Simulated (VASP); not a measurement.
Computed with PBE GGA, VASP's PBE PAW potentials (set 64) (plane waves; VASP).

A VASP calculation is set up with these files.

**POSCAR**
```
Re
1.0
  2.8070560000   0.0000000000   0.0000000000
 -1.4035280000   2.4309820000   0.0000000000
  0.0000000000   0.0000000000   9.0702510000
Re
4
Cart
  0.0000000000   0.0000000000   0.0000000000
  0.0000000000   0.0000000000   4.5351255000
 -0.0000014035   1.6206554770   2.2675627500
  1.4035294035   0.8103265230   6.8026882500
```

KPOINTS:
```
kpoints
0
Gamma
 11 11 3
0.5 0.5 0.5
```

**INCAR**
```
# general
SYSTEM    =  Re
PREC      =  Accurate
ENCUT     =  300
LREAL     =  F
LASPH     =  T

# electronic loop
EDIFF     =  1E-8
NELM      =  100
ALGO      =  Normal
LMAXMIX   =  6

# smearing
ISMEAR    =  1
SIGMA     =  0.05

# functional
GGA       =  PE

# ions
IBRION    =  8
NSW       =  1
ISIF      =  2

# output
LWAVE     =  F
LCHARG    =  F

# other
LEPSILON  =  F
```

POTCAR, in this order: Re (PBE.64 set). Program: vasp_std.

Output of the run:

OSZICAR:
```
...
RMM:  68    -0.205851972736E+00   -0.67390E-07    0.27809E-06 10985   0.482E-03    0.476E-06
RMM:  69    -0.205851913114E+00    0.59621E-07    0.36408E-06 10865   0.481E-03    0.898E-06
RMM:  70    -0.205851962472E+00   -0.49357E-07    0.33123E-06 10984   0.482E-03    0.475E-06
RMM:  71    -0.205851923906E+00    0.38566E-07    0.34038E-06 10865   0.481E-03    0.895E-06
RMM:  72    -0.205851957654E+00   -0.33748E-07    0.30492E-06 10983   0.482E-03    0.463E-06
RMM:  73    -0.205851926539E+00    0.31115E-07    0.38367E-06 10874   0.481E-03    0.878E-06
RMM:  74    -0.205851958936E+00   -0.32397E-07    0.28219E-06 10984   0.481E-03    0.456E-06
RMM:  75    -0.205851924895E+00    0.34040E-07    0.36334E-06 10889   0.481E-03    0.868E-06
RMM:  76    -0.205851962155E+00   -0.37260E-07    0.31700E-06 10984   0.480E-03    0.450E-06
RMM:  77    -0.205851919159E+00    0.42996E-07    0.36002E-06 10891   0.481E-03    0.859E-06
RMM:  78    -0.205851966695E+00   -0.47536E-07    0.27710E-06 10982   0.481E-03    0.452E-06
RMM:  79    -0.205851911116E+00    0.55579E-07    0.41183E-06 10894   0.480E-03    0.852E-06
RMM:  80    -0.205851972879E+00   -0.61763E-07    0.24949E-06 10988   0.481E-03    0.450E-06
RMM:  81    -0.205851906239E+00    0.66640E-07    0.40076E-06 10897   0.480E-03    0.846E-06
RMM:  82    -0.205851973706E+00   -0.67468E-07    0.29557E-06 10988   0.481E-03    0.432E-06
RMM:  83    -0.205851909763E+00    0.63943E-07    0.37785E-06 10909   0.480E-03    0.835E-06
RMM:  84    -0.205851969928E+00   -0.60165E-07    0.27588E-06 10986   0.481E-03    0.427E-06
RMM:  85    -0.205851915845E+00    0.54083E-07    0.40748E-06 10921   0.480E-03    0.822E-06
RMM:  86    -0.205851963332E+00   -0.47488E-07    0.27214E-06 10981   0.480E-03    0.415E-06
RMM:  87    -0.205851922112E+00    0.41220E-07    0.37668E-06 10920   0.481E-03    0.817E-06
RMM:  88    -0.205851953496E+00   -0.31383E-07    0.33097E-06 10980   0.480E-03    0.420E-06
RMM:  89    -0.205851931028E+00    0.22468E-07    0.35053E-06 10929   0.480E-03    0.812E-06
RMM:  90    -0.205851945149E+00   -0.14121E-07    0.31092E-06 10977   0.481E-03    0.425E-06
RMM:  91    -0.205851935336E+00    0.98127E-08    0.38220E-06 10931   0.479E-03    0.804E-06
RMM:  92    -0.205851945275E+00   -0.99391E-08    0.29430E-06 10979   0.480E-03    0.407E-06
RMM:  93    -0.205851933743E+00    0.11533E-07    0.36345E-06 10930   0.480E-03    0.795E-06
RMM:  94    -0.205851949528E+00   -0.15786E-07    0.33985E-06 10981   0.480E-03    0.404E-06
RMM:  95    -0.205851929860E+00    0.19668E-07    0.35341E-06 10931   0.479E-03    0.793E-06
RMM:  96    -0.205851958176E+00   -0.28316E-07    0.30449E-06 10982   0.480E-03    0.398E-06
RMM:  97    -0.205851923173E+00    0.35003E-07    0.39634E-06 10931   0.480E-03    0.785E-06
RMM:  98    -0.205851963315E+00   -0.40143E-07    0.27846E-06 10984   0.480E-03    0.391E-06
RMM:  99    -0.205851913325E+00    0.49990E-07    0.38256E-06 10938   0.480E-03    0.781E-06
RMM: 100    -0.205851969897E+00   -0.56571E-07    0.31507E-06 10983   0.480E-03    0.388E-06
 Linear response progress:
  Degree of freedom:   3/  4
       N       E                     dE             d eps       ncg     rms          rms(c)
RMM:   1    -0.751967151164E-01   -0.75197E-01   -0.47604E+00 13196   0.127E+02
RMM:   2    -0.140052141217E+00   -0.64855E-01   -0.14957E-01 29943   0.385E+00    0.132E-01
RMM:   3    -0.141433704043E+00   -0.13816E-02   -0.15243E-02 33010   0.101E+00    0.949E-02
RMM:   4    -0.141004746918E+00    0.42896E-03   -0.17754E-03 35986   0.260E-01    0.472E-02
RMM:   5    -0.140840278557E+00    0.16447E-03   -0.59128E-04 36145   0.153E-01    0.101E-02
RMM:   6    -0.140858158434E+00   -0.17880E-04   -0.15905E-04 37230   0.527E-02    0.847E-03
RMM:   7    -0.140863119186E+00   -0.49608E-05   -0.45744E-05 35404   0.290E-02    0.289E-03
RMM:   8    -0.140858074246E+00    0.50449E-05   -0.18257E-05 38357   0.132E-02    0.130E-03
RMM:   9    -0.140852001066E+00    0.60732E-05   -0.80043E-06 35903   0.849E-03    0.890E-04
RMM:  10    -0.140850112157E+00    0.18889E-05   -0.62287E-06 36392   0.625E-03    0.422E-04
RMM:  11    -0.140848836962E+00    0.12752E-05   -0.33247E-06 37991   0.563E-03    0.136E-04
RMM:  12    -0.140848937363E+00   -0.10040E-06   -0.24706E-06 37643   0.514E-03    0.853E-05
RMM:  13    -0.140848832915E+00    0.10445E-06   -0.21864E-06 37862   0.523E-03    0.579E-05
RMM:  14    -0.140848965246E+00   -0.13233E-06   -0.15472E-06 36806   0.505E-03    0.332E-05
RMM:  15    -0.140849046467E+00   -0.81221E-07   -0.15114E-06 37715   0.515E-03    0.238E-05
RMM:  16    -0.140849030183E+00    0.16285E-07   -0.14990E-06 38184   0.497E-03    0.171E-05
RMM:  17    -0.140849068502E+00   -0.38320E-07   -0.11156E-06 38496   0.508E-03    0.225E-05
RMM:  18    -0.140849068950E+00   -0.44735E-09   -0.89898E-07 38122   0.495E-03    0.234E-05
RMM:  19    -0.140849031926E+00    0.37024E-07   -0.11175E-06 38330   0.504E-03    0.287E-05
RMM:  20    -0.140849031789E+00    0.13670E-09   -0.84304E-07 38319   0.493E-03    0.270E-05
RMM:  21    -0.140849058829E+00   -0.27040E-07   -0.99755E-07 38649   0.498E-03    0.223E-05
RMM:  22    -0.140849062713E+00   -0.38833E-08   -0.73434E-07 38156   0.492E-03    0.227E-05
RMM:  23    -0.140849083493E+00   -0.20780E-07   -0.10258E-06 38707   0.494E-03    0.116E-05
RMM:  24    -0.140849052557E+00    0.30936E-07   -0.88677E-07 38260   0.489E-03    0.144E-05
RMM:  25    -0.140849026229E+00    0.26328E-07   -0.10774E-06 38701   0.493E-03    0.186E-05
RMM:  26    -0.140849011472E+00    0.14757E-07   -0.10942E-06 38669   0.487E-03    0.174E-05
RMM:  27    -0.140849009357E+00    0.21158E-08   -0.11175E-06 38713   0.490E-03    0.213E-05
RMM:  28    -0.140849007097E+00    0.22600E-08   -0.11265E-06 38597   0.486E-03    0.178E-05
RMM:  29    -0.140849008183E+00   -0.10861E-08   -0.13101E-06 38710   0.489E-03    0.216E-05
RMM:  30    -0.140849005053E+00    0.31298E-08   -0.11605E-06 38674   0.485E-03    0.181E-05
 Linear response progress:
  Degree of freedom:   4/  4
       N       E                     dE             d eps       ncg     rms          rms(c)
RMM:   1    -0.132266246447E+00   -0.13227E+00   -0.51457E+00  3679   0.130E+02
RMM:   2    -0.200413632006E+00   -0.68147E-01   -0.15655E-01  7998   0.434E+00    0.376E-01
RMM:   3    -0.203006452214E+00   -0.25928E-02   -0.21731E-02  8199   0.150E+00    0.295E-01
RMM:   4    -0.203025741210E+00   -0.19289E-04   -0.27591E-03  7152   0.615E-01    0.143E-01
RMM:   5    -0.203133001812E+00   -0.10726E-03   -0.12887E-03  7605   0.323E-01    0.100E-01
RMM:   6    -0.203522235992E+00   -0.38923E-03   -0.84959E-04 10407   0.176E-01    0.246E-02
RMM:   7    -0.203492919623E+00    0.29316E-04   -0.13042E-04  7929   0.124E-01    0.744E-03
RMM:   8    -0.203515523610E+00   -0.22604E-04   -0.10273E-04 10559   0.495E-02    0.594E-03
RMM:   9    -0.203542272715E+00   -0.26749E-04   -0.17502E-05  9696   0.225E-02    0.283E-03
RMM:  10    -0.203550968445E+00   -0.86957E-05   -0.40171E-05 10150   0.128E-02    0.187E-03
RMM:  11    -0.203548183892E+00    0.27846E-05    0.74941E-07  9956   0.884E-03    0.762E-04
RMM:  12    -0.203549763286E+00   -0.15794E-05   -0.19013E-06  9890   0.720E-03    0.214E-04
RMM:  13    -0.203549590455E+00    0.17283E-06    0.55117E-06 10758   0.564E-03    0.190E-04
RMM:  14    -0.203549498734E+00    0.91720E-07    0.86172E-06 10397   0.559E-03    0.843E-05
RMM:  15    -0.203549570136E+00   -0.71402E-07    0.12661E-06 10382   0.544E-03    0.438E-05
RMM:  16    -0.203549698666E+00   -0.12853E-06    0.78598E-06 10527   0.550E-03    0.403E-05
RMM:  17    -0.203549431646E+00    0.26702E-06   -0.46546E-06 10535   0.541E-03    0.689E-05
RMM:  18    -0.203549601868E+00   -0.17022E-06    0.12725E-05 10467   0.548E-03    0.662E-05
RMM:  19    -0.203549388654E+00    0.21321E-06   -0.35799E-06 10717   0.549E-03    0.755E-05
RMM:  20    -0.203549511317E+00   -0.12266E-06    0.20196E-05 10353   0.547E-03    0.650E-05
 Linear response finished
```

File OUTCAR:
```
------------------------ aborting loop because EDIFF is reached ----------------------------------------

   1 f  =    4.715312 THz    29.627178 2PiTHz  157.285872 cm-1    19.500954 meV
             X         Y         Z           dx          dy          dz
      0.000000  0.000000  0.000000     0.000000    0.000000   -0.707107
      0.000000  0.000000  4.535126     0.000000   -0.000000    0.707107
     -0.000001  1.620655  2.267563     0.000000   -0.000000    0.000000
      1.403529  0.810327  6.802688     0.000000   -0.000000   -0.000000

   2 f  =    4.489905 THz    28.210906 2PiTHz  149.767112 cm-1    18.568747 meV
             X         Y         Z           dx          dy          dz
      0.000000  0.000000  0.000000    -0.000000   -0.000000   -0.000000
      0.000000  0.000000  4.535126    -0.000000   -0.000000   -0.000000
     -0.000001  1.620655  2.267563     0.000000    0.000000    0.707107
      1.403529  0.810327  6.802688     0.000000    0.000000   -0.707107

   3 f  =    3.362389 THz    21.126514 2PiTHz  112.157229 cm-1    13.905718 meV
             X         Y         Z           dx          dy          dz
      0.000000  0.000000  0.000000    -0.000000    0.499825    0.000000
      0.000000  0.000000  4.535126    -0.000000    0.499825    0.000000
     -0.000001  1.620655  2.267563     0.000000   -0.500175   -0.000000
      1.403529  0.810327  6.802688     0.000000   -0.500175   -0.000000

   4 f  =    3.362389 THz    21.126512 2PiTHz  112.157220 cm-1    13.905717 meV
             X         Y         Z           dx          dy          dz
      0.000000  0.000000  0.000000    -0.499825   -0.000000    0.000000
      0.000000  0.000000  4.535126    -0.499825   -0.000000   -0.000000
     -0.000001  1.620655  2.267563     0.500175    0.000000    0.000000
      1.403529  0.810327  6.802688     0.500175    0.000000    0.000000

   5 f  =    2.514815 THz    15.801048 2PiTHz   83.885197 cm-1    10.400434 meV
             X         Y         Z           dx          dy          dz
      0.000000  0.000000  0.000000    -0.000000    0.000000   -0.000000
      0.000000  0.000000  4.535126     0.000000   -0.000000   -0.000000
     -0.000001  1.620655  2.267563    -0.000000   -0.707107    0.000000
      1.403529  0.810327  6.802688     0.000000    0.707107    0.000000

   6 f  =    2.514815 THz    15.801047 2PiTHz   83.885190 cm-1    10.400433 meV
             X         Y         Z           dx          dy          dz
      0.000000  0.000000  0.000000    -0.000000    0.000000    0.000000
      0.000000  0.000000  4.535126     0.000000   -0.000000    0.000000
     -0.000001  1.620655  2.267563     0.707107   -0.000000   -0.000000
      1.403529  0.810327  6.802688    -0.707107    0.000000   -0.000000

   7 f  =    2.508889 THz    15.763813 2PiTHz   83.687519 cm-1    10.375925 meV
             X         Y         Z           dx          dy          dz
      0.000000  0.000000  0.000000     0.000000   -0.000000   -0.499833
      0.000000  0.000000  4.535126     0.000000    0.000000   -0.499833
     -0.000001  1.620655  2.267563     0.000000    0.000000    0.500167
      1.403529  0.810327  6.802688    -0.000000   -0.000000    0.500167

   8 f  =    2.483991 THz    15.607376 2PiTHz   82.857025 cm-1    10.272957 meV
             X         Y         Z           dx          dy          dz
      0.000000  0.000000  0.000000     0.000000    0.707107   -0.000000
      0.000000  0.000000  4.535126    -0.000000   -0.707107   -0.000000
     -0.000001  1.620655  2.267563    -0.000000    0.000000    0.000000
      1.403529  0.810327  6.802688     0.000000   -0.000000    0.000000

   9 f  =    2.483991 THz    15.607375 2PiTHz   82.857018 cm-1    10.272956 meV
             X         Y         Z           dx          dy          dz
      0.000000  0.000000  0.000000     0.707107   -0.000000   -0.000000
      0.000000  0.000000  4.535126    -0.707107    0.000000    0.000000
     -0.000001  1.620655  2.267563     0.000000   -0.000000    0.000000
      1.403529  0.810327  6.802688    -0.000000    0.000000   -0.000000

  10 f/i=    0.000839 THz     0.005269 2PiTHz    0.027972 cm-1     0.003468 meV
             X         Y         Z           dx          dy          dz
      0.000000  0.000000  0.000000     0.000000    0.000000   -0.500167
      0.000000  0.000000  4.535126     0.000000    0.000000   -0.500167
     -0.000001  1.620655  2.267563     0.000000    0.000000   -0.499833
      1.403529  0.810327  6.802688     0.000000    0.000000   -0.499833

  11 f/i=    0.001176 THz     0.007391 2PiTHz    0.039236 cm-1     0.004865 meV
             X         Y         Z           dx          dy          dz
      0.000000  0.000000  0.000000     0.500164   -0.003346    0.000000
      0.000000  0.000000  4.535126     0.500164   -0.003346    0.000000
     -0.000001  1.620655  2.267563     0.499814   -0.003343    0.000000
      1.403529  0.810327  6.802688     0.499814   -0.003343    0.000000

  12 f/i=    0.001176 THz     0.007391 2PiTHz    0.039236 cm-1     0.004865 meV
             X         Y         Z           dx          dy          dz
      0.000000  0.000000  0.000000    -0.003346   -0.500164   -0.000000
      0.000000  0.000000  4.535126    -0.003346   -0.500164   -0.000000
     -0.000001  1.620655  2.267563    -0.003343   -0.499814   -0.000000
      1.403529  0.810327  6.802688    -0.003343   -0.499814   -0.000000

 ELASTIC MODULI CONTR FROM IONIC RELAXATION (kBar)
 Direction    XX          YY          ZZ          XY          YZ          ZX
 --------------------------------------------------------------------------------
 XX          -8.4824      8.4824     -0.0000     -0.0000      0.0000      0.0000
 YY           8.4824     -8.4824      0.0000      0.0000      0.0000     -0.0000
 ZZ          -0.0000      0.0000     -0.0000      0.0000      0.0000     -0.0000
 XY          -0.0000      0.0000      0.0000     -8.4824      0.0000      0.0000
 YZ           0.0000      0.0000      0.0000      0.0000      0.0000      0.0000
 ZX           0.0000     -0.0000     -0.0000      0.0000      0.0000     -0.0000
 --------------------------------------------------------------------------------
```
(Selected blocks of OUTCAR.)

At this cut-off the stress carries a Pulay error, which pulls relaxed volumes low.

The structure is double-hcp rhenium (ABAC stacking) from a computed database, not the hcp ground state. The cell was not relaxed at this level and is stretched (pressure about -14 GPa), so the frequencies are not those of the equilibrium volume. The first response loop shown stopped at NELM = 100 without reaching EDIFF. The run is one of a series of settings (EDIFF = 1E-8, IBRION = 8, LEPSILON = .FALSE., NSW = 1 against the base run), some of them coarse on purpose.
